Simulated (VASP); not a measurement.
Calculation: PBE GGA, VASP's PBE PAW potentials (set 64) (plane waves; VASP 6.6.1).

The input files of a VASP run:

### INCAR
```
ALGO = Normal
EDIFF = 1E-6
ENCUT = 400
GGA = PE
ISIF = 2
ISMEAR = 1
ISPIN = 2
LASPH = .True.
LCHARG = .False.
LMAXMIX = 4
LORBIT = 10
LREAL = .False.
LWAVE = .False.
MAGMOM = 2.5
NELM = 100
PREC = Accurate
SIGMA = 0.1
SYSTEM = Fe
```

### KPOINTS
```
Regular mesh
0
G
  16 16 16
```

POSCAR:
```
Fe
1
   -1.4206770000     1.4008470000     1.4736410000
    1.4206770000    -1.4008470000     1.4736410000
    1.4206770000     1.4008470000    -1.4736410000
Fe
1
Direct
  0.0000000000   0.0000000000   0.0000000000
```

POTCAR, in this order: Fe (PBE.64 set). Program: vasp_std.

Output

### OSZICAR
```
       N       E                     dE             d eps       ncg     rms          rms(c)
DAV:   1     0.116898749862E+02    0.11690E+02   -0.35096E+03 23710   0.876E+02
DAV:   2    -0.900428030360E+01   -0.20694E+02   -0.19300E+02 22554   0.115E+02
DAV:   3    -0.923874331989E+01   -0.23446E+00   -0.23335E+00 25042   0.167E+01
DAV:   4    -0.923985497952E+01   -0.11117E-02   -0.11116E-02 24789   0.108E+00
DAV:   5    -0.923986570595E+01   -0.10726E-04   -0.10726E-04 24346   0.949E-02    0.110E+01
DAV:   6    -0.831996775109E+01    0.91990E+00   -0.13882E+01 23690   0.588E+01    0.585E+00
DAV:   7    -0.823741935899E+01    0.82548E-01   -0.97913E-01 23643   0.151E+01    0.332E+00
DAV:   8    -0.823419481169E+01    0.32245E-02   -0.11080E-02 27134   0.887E-01    0.148E+00
DAV:   9    -0.822753449501E+01    0.66603E-02   -0.13598E-02 28334   0.102E+00    0.425E-01
DAV:  10    -0.822811713600E+01   -0.58264E-03   -0.92617E-04 23586   0.374E-01    0.151E-01
DAV:  11    -0.822823639090E+01   -0.11925E-03   -0.78791E-04 26656   0.292E-01    0.435E-02
DAV:  12    -0.822824733944E+01   -0.10949E-04   -0.82600E-06 25667   0.436E-02    0.167E-02
DAV:  13    -0.822825156916E+01   -0.42297E-05   -0.57793E-06 17904   0.243E-02    0.125E-02
DAV:  14    -0.822824960670E+01    0.19625E-05   -0.14126E-06 11308   0.150E-02    0.216E-03
DAV:  15    -0.822824999884E+01   -0.39215E-06   -0.43654E-08 11230   0.296E-03
   1 F= -.82282500E+01 E0= -.82282783E+01  d E =0.847650E-04  mag=     2.2682
```

### OUTCAR
```
------------------------ aborting loop because EDIFF is reached ----------------------------------------
  FORCE on cell =-STRESS in cart. coord.  units (eV):
  Direction    XX          YY          ZZ          XY          YZ          ZX
  --------------------------------------------------------------------------------------
  Total       -0.3906795     -0.2162518     -0.6530109      0.0000000      0.0000000      0.0000000
  in kB      -53.3572481    -29.5347051    -89.1852930      0.0000000      0.0000000      0.0000000
  external PRESSURE =     -57.3590821 kB  Pullay stress =       0.0000000 kB
  volume of cell :       11.73
      direct lattice vectors                 reciprocal lattice vectors
    -1.420677000  1.400847000  1.473641000     0.000000000  0.356926916  0.339295663
     1.420677000 -1.400847000  1.473641000     0.351944883  0.000000000  0.339295663
     1.420677000  1.400847000 -1.473641000     0.351944883  0.356926916  0.000000000
 POSITION                                       TOTAL-FORCE (eV/Angst)
 -----------------------------------------------------------------------------------
      0.00000      0.00000      0.00000         0.000000      0.000000      0.000000
 -----------------------------------------------------------------------------------
    total drift:                                0.000000     -0.000000     -0.000000
  FREE ENERGIE OF THE ION-ELECTRON SYSTEM (eV)
  ---------------------------------------------------
  free  energy   TOTEN  =        -8.2282499988 eV

  energy  without entropy=       -8.2283347639  energy(sigma->0) =       -8.22827825

 total charge

# of ion       s       p       d       tot
------------------------------------------
    1        0.474   0.513   6.216   7.203

 magnetization (x)

# of ion       s       p       d       tot
------------------------------------------
    1       -0.013  -0.054   2.338   2.270
```
(Selected blocks of OUTCAR.)

The compound is Fe in the bcc structure. The cell was not relaxed at this level, and the lattice is strained from cubic to body-centred orthorhombic (Immm).
